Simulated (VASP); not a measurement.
Output of a VASP run:

OUTCAR:
```
 ion  position               nearest neighbor table
   1  0.750  0.250  0.750-   5 2.08   6 2.08   4 3.40   2 3.40   3 3.40   3 3.40   4 3.40   2 3.40
                             3 3.40   3 3.40   2 3.40   4 3.40   4 3.40   2 3.40
   2  0.250  0.750  0.750-   5 2.08   6 2.08   4 3.40   1 3.40   3 3.40   3 3.40   4 3.40   1 3.40
                             4 3.40   4 3.40   1 3.40   3 3.40   3 3.40   1 3.40
   3  0.750  0.750  0.250-   5 2.08   6 2.08   4 3.40   1 3.40   2 3.40   1 3.40   2 3.40   1 3.40
                             4 3.40   1 3.40   2 3.40   4 3.40   2 3.40   4 3.40
   4  0.250  0.250  0.250-   5 2.08   6 2.08   3 3.40   1 3.40   2 3.40   1 3.40   2 3.40   2 3.40
                             3 3.40   2 3.40   1 3.40   3 3.40   1 3.40   3 3.40
   5  0.000  0.000  0.000-   1 2.08   2 2.08   3 2.08   4 2.08
   6  0.500  0.500  0.500-   1 2.08   2 2.08   3 2.08   4 2.08
  LATTYP: Found a simple cubic cell.
 ALAT       =     4.8056310829
 Subroutine PRICEL returns:
 Original cell was already a primitive cell.
 Subroutine GETGRP returns: Found 48 space group operations
The static configuration has the point symmetry T_d .
 The point group associated with its full space group is O_h .
The dynamic configuration has the point symmetry T_d .
 Subroutine INISYM returns: Found 48 space group operations
 Subroutine IBZKPT returns following result:
 Found     20 irreducible k-points:

 Following reciprocal coordinates:
            Coordinates               Weight
  0.000000  0.000000  0.000000      1.000000
  0.142857  0.000000  0.000000      6.000000
  0.285714  0.000000  0.000000      6.000000
  0.428571  0.000000  0.000000      6.000000
  0.142857  0.142857  0.000000     12.000000
  0.285714  0.142857  0.000000     24.000000
  0.428571  0.142857  0.000000     24.000000
  0.285714  0.285714  0.000000     12.000000
  0.428571  0.285714  0.000000     24.000000
  0.428571  0.428571  0.000000     12.000000
  0.142857  0.142857  0.142857      8.000000
  0.285714  0.142857  0.142857     24.000000
  0.428571  0.142857  0.142857     24.000000
  0.285714  0.285714  0.142857     24.000000
  0.428571  0.285714  0.142857     48.000000
  0.428571  0.428571  0.142857     24.000000
  0.285714  0.285714  0.285714      8.000000
  0.428571  0.285714  0.285714     24.000000
  0.428571  0.428571  0.285714     24.000000
  0.428571  0.428571  0.428571      8.000000
   k-points           NKPTS =     20   k-points in BZ     NKDIM =     20   number of bands    NBANDS=     33
   number of dos      NEDOS =    601   number of ions     NIONS =      6
   total plane-waves  NPLWV =  46656
   dimension x,y,z NGX =    36 NGY =   36 NGZ =   36
   dimension x,y,z NGXF=    72 NGYF=   72 NGZF=   72
   ions per type =               4   2
   PREC   = accura    normal or accurate (medium, high low for compatibility)
   ISTART =      0    job   : 0-new  1-cont  2-samecut
   ICHARG =      2    charge: 1-file 2-atom 10-const
   ISPIN  =      1    spin polarized calculation?
   LNONCOLLINEAR =      F non collinear calculations
   LSORBIT =      F    spin-orbit coupling
   INIWAV =      1    electr: 0-lowe 1-rand  2-diag
   ENCUT  =  520.0 eV  38.22 Ry    6.18 a.u.   8.94  8.94  8.94*2*pi/ulx,y,z
   NELM   =    100;   NELMIN=  2; NELMDL= -5     # of ELM steps
   EDIFF  = 0.1E-06   stopping-criterion for ELM
   LREAL  =      F    real-space projection
   NLSPLINE    = F    spline interpolate recip. space projectors
   LMAXMIX     =    4 max onsite mixed and CHGCAR
   VOSKOWN=      0    Vosko Wilk Nusair interpolation
   EDIFFG = 0.1E-05   stopping-criterion for IOM
   NSW    =      0    number of steps for IOM
   NBLOCK =      1;   KBLOCK =      1    inner block; outer block
   IBRION =     -1    ionic relax: 0-MD 1-quasi-New 2-CG
   NFREE  =      0    steps in history (QN), initial steepest desc. (CG)
   ISIF   =      2    stress and relaxation
   ISYM   =      2    0-nonsym 1-usesym 2-fastsym
   TEIN   =    0.0    initial temperature
   TEBEG  =    0.0;   TEEND  =   0.0 temperature during run
   SMASS  =  -3.00    Nose mass-parameter (am)
   PSTRESS=    0.0 pullay stress
   NELECT =      56.0000    total number of electrons
   EFERMI =   0.00;   METHOD = LEGACY
   ISMEAR =    -5;   SIGMA  =   0.20  broadening in eV -4-tet -1-fermi 0-gaus
   IALGO  =     38    algorithm
...
```

File OSZICAR:
```
       N       E                     dE             d eps       ncg     rms          rms(c)
DAV:   1     0.386923329224E+03    0.38692E+03   -0.28854E+04  1320   0.163E+03
DAV:   2    -0.123714780780E+01   -0.38816E+03   -0.37689E+03  1435   0.359E+02
DAV:   3    -0.256805953891E+02   -0.24443E+02   -0.24146E+02  1528   0.865E+01
DAV:   4    -0.260452416292E+02   -0.36465E+00   -0.36421E+00  1417   0.115E+01
DAV:   5    -0.260490699792E+02   -0.38283E-02   -0.38265E-02  1557   0.113E+00    0.198E+01
DAV:   6    -0.221013677217E+02    0.39477E+01   -0.27239E+01  1647   0.376E+01    0.117E+01
DAV:   7    -0.217414940589E+02    0.35987E+00   -0.26136E+00  1482   0.131E+01    0.831E+00
DAV:   8    -0.218447276188E+02   -0.10323E+00   -0.16224E+00  1417   0.690E+00    0.398E+00
DAV:   9    -0.217186158883E+02    0.12611E+00   -0.41548E-01  1579   0.397E+00    0.713E-01
DAV:  10    -0.217186447067E+02   -0.28818E-04   -0.29776E-02  1368   0.103E+00    0.250E-01
DAV:  11    -0.217185727379E+02    0.71969E-04   -0.67991E-04  1553   0.154E-01    0.155E-01
DAV:  12    -0.217185563461E+02    0.16392E-04   -0.20374E-04  1347   0.952E-02    0.266E-02
DAV:  13    -0.217185479812E+02    0.83648E-05   -0.58691E-05  1994   0.578E-02    0.123E-02
DAV:  14    -0.217185478881E+02    0.93170E-07   -0.50939E-06  1367   0.139E-02    0.700E-03
DAV:  15    -0.217185476595E+02    0.22857E-06   -0.24717E-06  1415   0.852E-03    0.169E-03
DAV:  16    -0.217185475767E+02    0.82777E-07   -0.30075E-07  1144   0.391E-03
   1 F= -.21718548E+02 E0= -.21718548E+02  d E =0.000000E+00
```

**OUTCAR**
```
------------------------ aborting loop because EDIFF is reached ----------------------------------------
  FORCE on cell =-STRESS in cart. coord.  units (eV):
  Direction    XX          YY          ZZ          XY          YZ          ZX
  --------------------------------------------------------------------------------------
  Total       -0.0257639     -0.0257639     -0.0257639     -0.0000000     -0.0000000      0.0000000
  in kB       -0.3719376     -0.3719376     -0.3719376     -0.0000000     -0.0000000      0.0000000
  external PRESSURE =      -0.3719376 kB  Pullay stress =       0.0000000 kB
  volume of cell :      110.98
      direct lattice vectors                 reciprocal lattice vectors
     4.805631083  0.000000000  0.000000000     0.208089215  0.000000000  0.000000000
     0.000000000  4.805631083  0.000000000     0.000000000  0.208089215  0.000000000
     0.000000000  0.000000000  4.805631083     0.000000000  0.000000000  0.208089215
  FREE ENERGIE OF THE ION-ELECTRON SYSTEM (eV)
  ---------------------------------------------------
  free  energy   TOTEN  =       -21.7185475767 eV

  energy  without entropy=      -21.7185475767  energy(sigma->0) =      -21.71854758

 total charge

# of ion       s       p       d       tot
------------------------------------------
    1        0.379   0.222   9.192   9.793
    2        0.379   0.222   9.192   9.793
    3        0.379   0.222   9.192   9.793
    4        0.379   0.222   9.192   9.793
    5        1.545   3.385   0.000   4.929
    6        1.545   3.385   0.000   4.929
--------------------------------------------------
tot          4.605   7.656  36.768  49.029

 Electric field gradients after diagonalization (V/A^2)
 (convention: |V_zz| > |V_xx| > |V_yy|)
----------------------------------------------------------------------
 ion       V_xx      V_yy      V_zz     asymmetry (V_yy - V_xx)/ V_zz
----------------------------------------------------------------------
   1      80.986    80.986  -161.973       0.000
   2      80.986    80.986  -161.973       0.000
   3      80.986    80.986  -161.973       0.000
   4      80.986    80.986  -161.973       0.000
   5      -0.000    -0.000    -0.000      -0.127
   6      -0.000    -0.000    -0.000      -0.313
```
(Selected blocks of OUTCAR.)

### POSCAR
```
Ag2O
1
    4.8056310829     0.0000000000     0.0000000000
    0.0000000000     4.8056310829     0.0000000000
    0.0000000000     0.0000000000     4.8056310829
Ag O
4 2
Direct
  0.7500000000   0.2500000000   0.7500000000
  0.2500000000   0.7500000000   0.7500000000
  0.7500000000   0.7500000000   0.2500000000
  0.2500000000   0.2500000000   0.2500000000
  0.0000000000   0.0000000000   0.0000000000
  0.5000000000   0.5000000000   0.5000000000
```

Question: Write an INCAR and KPOINTS that could have produced this output.

Answer: Several could match; the one computed here: the input of the run itself, PW91 GGA, plane waves, VASP's PBE PAW potentials (set 64).

### INCAR
```
SYSTEM = Ag2O
PREC = Accurate
ENCUT = 520
EDIFF = 1E-7
NELM = 100
ALGO = Normal
LREAL = .FALSE.
LASPH = .TRUE.
ISMEAR = -5
GGA = 91
LMAXMIX = 4
LWAVE = .FALSE.
LCHARG = .TRUE.
LORBIT = 11
NEDOS = 601
ISIF = 2
LEFG = .TRUE.
```

### KPOINTS
```
K-points
0
gamma
 7 7 7
```

POTCAR, in this order: Ag O (PBE.64 set). Program: vasp_std.

For a metal the tetrahedron method with Blöchl corrections gives inexact stress and forces.

The compound is Ag2O in the cuprite structure. It was relaxed first.
